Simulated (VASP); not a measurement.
Calculation: PBE GGA, VASP's PBE PAW potentials (set 64) (plane waves; VASP 6.6.1).

Input for VASP

**KPOINTS**
```
Automatic mesh
0
Gamma
6 6 4
0 0 0
```

POSCAR:
```
SnS2
1.0
  1.9251011679  -3.3343733313   0.0000000000
  1.9251011679   3.3343733313   0.0000000000
  0.0000000000   0.0000000000   6.8196786414
Sn S
1 2
Cart
  3.8502023358   0.0000000000   0.0000000000
  1.9251011679   1.1114600000   1.5364496049
  1.9251011679  -1.1114600000   5.2832290365
```

INCAR:
```
SYSTEM = SnS2
PREC = Accurate; ENCUT = 480; LREAL = .False.
LASPH = .True.
EDIFF = 1E-7; NELM = 100; ALGO = Normal
LMAXMIX = 4
ISMEAR = 0; SIGMA = 0.05
GGA = PE
ISIF = 2
LWAVE = .False.; LCHARG = .False.
```

POTCAR, in this order: Sn_d S (PBE.64 set). Program: vasp_std.

Output of the run:

OSZICAR:
```
       N       E                     dE             d eps       ncg     rms          rms(c)
DAV:   1     0.192711747435E+03    0.19271E+03   -0.12081E+04   824   0.158E+03
DAV:   2     0.834657181623E+01   -0.18437E+03   -0.18197E+03   924   0.377E+02
DAV:   3    -0.127457477102E+02   -0.21092E+02   -0.20582E+02  1018   0.123E+02
DAV:   4    -0.135218247114E+02   -0.77608E+00   -0.77542E+00  1031   0.249E+01
DAV:   5    -0.135421267953E+02   -0.20302E-01   -0.20300E-01  1314   0.401E+00    0.676E+00
DAV:   6    -0.130332671230E+02    0.50886E+00   -0.14208E+00  1235   0.119E+01    0.508E+00
DAV:   7    -0.130233071168E+02    0.99600E-02   -0.21448E-01  1008   0.291E+00    0.197E+00
DAV:   8    -0.130239797379E+02   -0.67262E-03   -0.20178E-02  1092   0.131E+00    0.499E-01
DAV:   9    -0.130245726678E+02   -0.59293E-03   -0.25046E-03  1069   0.416E-01    0.126E-01
DAV:  10    -0.130246218162E+02   -0.49148E-04   -0.31063E-04  1112   0.123E-01    0.661E-02
DAV:  11    -0.130246870989E+02   -0.65283E-04   -0.92134E-05   941   0.654E-02    0.353E-02
DAV:  12    -0.130246854841E+02    0.16149E-05   -0.31260E-06  1178   0.147E-02    0.173E-02
DAV:  13    -0.130246878983E+02   -0.24143E-05   -0.37308E-06   873   0.136E-02    0.406E-03
DAV:  14    -0.130246878594E+02    0.38969E-07   -0.11012E-07   927   0.231E-03
   1 F= -.13024688E+02 E0= -.13024688E+02  d E =-.107996E-13
```

File OUTCAR:
```
------------------------ aborting loop because EDIFF is reached ----------------------------------------
  FORCE on cell =-STRESS in cart. coord.  units (eV):
  Direction    XX          YY          ZZ          XY          YZ          ZX
  --------------------------------------------------------------------------------------
  Total       -3.2910979     -3.2910985     -2.8062360      0.0000000     -0.0000000      0.0000000
  in kB      -60.2267871    -60.2267979    -51.3538600      0.0000000     -0.0000000      0.0000000
  external PRESSURE =     -57.2691483 kB  Pullay stress =       0.0000000 kB
  volume of cell :       87.55
      direct lattice vectors                 reciprocal lattice vectors
     1.925101168 -3.334373331  0.000000000     0.259726610 -0.149953215  0.000000000
     1.925101168  3.334373331  0.000000000     0.259726610  0.149953215  0.000000000
     0.000000000  0.000000000  6.819678641     0.000000000  0.000000000  0.146634475
  FREE ENERGIE OF THE ION-ELECTRON SYSTEM (eV)
  ---------------------------------------------------
  free  energy   TOTEN  =       -13.0246878594 eV

  energy  without entropy=      -13.0246878594  energy(sigma->0) =      -13.02468786
```
(Selected blocks of OUTCAR.)

Without a dispersion term in the relaxation, distances and binding between the weakly bound layers, chains or molecules are unreliable, and so is what depends on them.

The compound is SnS2 in the 1T layered structure. This cell was strained or had an atom moved on purpose.
